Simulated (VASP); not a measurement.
These are LDA (Ceperley-Alder, Perdew-Zunger), VASP's LDA PAW potentials (set 64) (plane waves; VASP) values and carry that method's errors.

A VASP calculation is set up with these files.

**KPOINTS**
```
Regular mesh
0
G
6 6 8
```

INCAR:
```
SYSTEM  =  TiO2
PREC  =  Accurate; ENCUT  =  620; LREAL  =  .FALSE.
LASPH  =  .TRUE.
EDIFF  =  1E-6; NELM  =  100; ALGO  =  Normal
LMAXMIX  =  4
ISMEAR  =  0; SIGMA  =  0.05
IBRION  =  2; NSW  =  40; ISIF  =  4
EDIFFG  =  -0.005
LWAVE  =  .FALSE.; LCHARG  =  .FALSE.
```

File POSCAR:
```
TiO2
1
    4.5986445198     0.0000000000     0.0000000000
    0.0000000000     4.5986445198     0.0000000000
    0.0000000000     0.0000000000     2.9526075990
Ti O
2 4
Direct
  0.0000000000   0.0000000000   0.0000000000
  0.5000000000   0.5000000000   0.5000000000
  0.3039997961   0.3039997961   0.0000000000
  0.8039997961   0.1960002039   0.5000000000
  0.1960002039   0.8039997961   0.5000000000
  0.6960002039   0.6960002039   0.0000000000
```

POTCAR, in this order: Ti_sv O (LDA.64 set). Program: vasp_std.

The run wrote:

File OSZICAR:
```
       N       E                     dE             d eps       ncg     rms          rms(c)
DAV:   1     0.717191600986E+03    0.71719E+03   -0.27840E+04  2800   0.227E+03
DAV:   2     0.598026144028E+02   -0.65739E+03   -0.63691E+03  2900   0.623E+02
DAV:   3    -0.698298642480E+02   -0.12963E+03   -0.12529E+03  4400   0.227E+02
DAV:   4    -0.755615224647E+02   -0.57317E+01   -0.57251E+01  3764   0.527E+01
DAV:   5    -0.757940192198E+02   -0.23250E+00   -0.23243E+00  4032   0.879E+00    0.318E+01
DAV:   6    -0.595829818982E+02    0.16211E+02   -0.11890E+02  3412   0.103E+02    0.125E+01
DAV:   7    -0.589973968589E+02    0.58559E+00   -0.18638E+01  3540   0.343E+01    0.789E+00
DAV:   8    -0.590015596998E+02   -0.41628E-02   -0.52096E+00  3524   0.207E+01    0.470E+00
DAV:   9    -0.587502019846E+02    0.25136E+00   -0.24120E+00  3580   0.136E+01    0.128E+00
DAV:  10    -0.587515338243E+02   -0.13318E-02   -0.12589E-01  3492   0.283E+00    0.212E-01
DAV:  11    -0.587516349935E+02   -0.10117E-03   -0.80003E-03  3516   0.587E-01    0.914E-02
DAV:  12    -0.587516059461E+02    0.29047E-04   -0.62140E-04  3736   0.164E-01    0.590E-02
DAV:  13    -0.587515683741E+02    0.37572E-04   -0.19975E-04  3972   0.974E-02    0.974E-03
DAV:  14    -0.587515680221E+02    0.35208E-06   -0.82522E-06  3100   0.231E-02
   1 F= -.58751568E+02 E0= -.58751568E+02  d E =-.587516E+02
       N       E                     dE             d eps       ncg     rms          rms(c)
DAV:   1    -0.587616169395E+02   -0.10049E-01   -0.14533E+00  2816   0.102E+01    0.655E-01
DAV:   2    -0.587584268758E+02    0.31901E-02   -0.49846E-02  3132   0.191E+00    0.411E-01
DAV:   3    -0.587555008588E+02    0.29260E-02   -0.80825E-03  3536   0.785E-01    0.165E-01
DAV:   4    -0.587550373109E+02    0.46355E-03   -0.25657E-03  3624   0.448E-01    0.358E-02
DAV:   5    -0.587550295308E+02    0.77801E-05   -0.22669E-04  3156   0.141E-01    0.192E-02
DAV:   6    -0.587550247181E+02    0.48127E-05   -0.23610E-05  3728   0.380E-02    0.660E-03
DAV:   7    -0.587550243470E+02    0.37110E-06   -0.50589E-06  2708   0.184E-02
   2 F= -.58755024E+02 E0= -.58755024E+02  d E =-.345632E-02
       N       E                     dE             d eps       ncg     rms          rms(c)
DAV:   1    -0.587551239858E+02   -0.99268E-04   -0.15855E-02  2860   0.107E+00    0.687E-02
DAV:   2    -0.587550870133E+02    0.36973E-04   -0.53855E-04  3148   0.202E-01    0.431E-02
DAV:   3    -0.587550542239E+02    0.32789E-04   -0.84710E-05  3484   0.819E-02    0.161E-02
DAV:   4    -0.587550500068E+02    0.42171E-05   -0.26152E-05  3620   0.447E-02    0.389E-03
DAV:   5    -0.587550498595E+02    0.14730E-06   -0.21130E-06  2084   0.148E-02
   3 F= -.58755050E+02 E0= -.58755050E+02  d E =-.348184E-02
       N       E                     dE             d eps       ncg     rms          rms(c)
DAV:   1    -0.587550531291E+02   -0.31224E-05   -0.69775E-04  2872   0.225E-01    0.145E-02
DAV:   2    -0.587550514526E+02    0.16765E-05   -0.23363E-05  3184   0.419E-02    0.902E-03
DAV:   3    -0.587550499536E+02    0.14990E-05   -0.38976E-06  2708   0.178E-02    0.313E-03
DAV:   4    -0.587550497859E+02    0.16772E-06   -0.80166E-07  1656   0.926E-03
   4 F= -.58755050E+02 E0= -.58755050E+02  d E =-.348176E-02
       N       E                     dE             d eps       ncg     rms          rms(c)
DAV:   1    -0.587550665661E+02   -0.16612E-04   -0.27773E-03  2864   0.483E-01    0.283E-02
DAV:   2    -0.587550634703E+02    0.30959E-05   -0.10121E-04  3176   0.783E-02    0.162E-02
DAV:   3    -0.587550599240E+02    0.35462E-05   -0.12037E-05  3700   0.295E-02    0.725E-03
DAV:   4    -0.587550590471E+02    0.87695E-06   -0.38635E-06  2844   0.171E-02
   5 F= -.58755059E+02 E0= -.58755059E+02  d E =-.926118E-05
```

File OUTCAR:
```
------------------------ aborting loop because EDIFF is reached ----------------------------------------
  FORCE on cell =-STRESS in cart. coord.  units (eV):
  Direction    XX          YY          ZZ          XY          YZ          ZX
  --------------------------------------------------------------------------------------
  Total       -2.7014377     -2.7014377     -2.7152496     -0.0000000      0.0000000      0.0000000
  in kB      -69.3170591    -69.3170591    -69.6714629     -0.0000000      0.0000000      0.0000000
  external PRESSURE =     -69.4351937 kB  Pullay stress =       0.0000000 kB
  volume of cell :       62.44
      direct lattice vectors                 reciprocal lattice vectors
     4.609537847  0.000000000  0.000000000     0.216941488  0.000000000  0.000000000
    -0.000000000  4.609537847  0.000000000     0.000000000  0.216941488  0.000000000
     0.000000000  0.000000000  2.938668797     0.000000000  0.000000000  0.340290134
 POSITION                                       TOTAL-FORCE (eV/Angst)
 -----------------------------------------------------------------------------------
      0.00000      0.00000      0.00000        -0.000000     -0.000000      0.000000
      2.30477      2.30477      1.46933        -0.000000     -0.000000      0.000000
      1.40577      1.40577      2.93867         0.000353      0.000353      0.000000
      3.71054      0.89900      1.46933         0.000353     -0.000353     -0.000000
      0.89900      3.71054      1.46933        -0.000353      0.000353      0.000000
      3.20377      3.20377      0.00000        -0.000353     -0.000353     -0.000000
 -----------------------------------------------------------------------------------
    total drift:                                0.000000     -0.000000     -0.000000
  FREE ENERGIE OF THE ION-ELECTRON SYSTEM (eV)
  ---------------------------------------------------
  free  energy   TOTEN  =       -58.7550590471 eV

  energy  without entropy=      -58.7550590471  energy(sigma->0) =      -58.75505905

 reached required accuracy - stopping structural energy minimisation
```
(Selected blocks of OUTCAR.)

CONTCAR:
```
TiO2
   1.00000000000000
     4.6095378472719206    0.0000000000000000    0.0000000000000000
    -0.0000000000000000    4.6095378472719206    0.0000000000000000
     0.0000000000000000    0.0000000000000000    2.9386687974770851
  Ti              O
     2     4
Direct
     0.0000000000000000    0.0000000000000000    0.0000000000000000
     0.5000000000000000    0.5000000000000000    0.5000000000000000
     0.3049698772348248    0.3049698772348248    1.0000000000000000
     0.8049698772348248    0.1950301227651752    0.5000000000000000
     0.1950301227651752    0.8049698772348248    0.5000000000000000
     0.6950301227651752    0.6950301227651752    0.0000000000000000
```

The compound is TiO2 in the rutile structure. This cell is one point of a volume scan, at 1.03 of the reference volume. Symmetry was kept, so distortions that lower it aren't found.
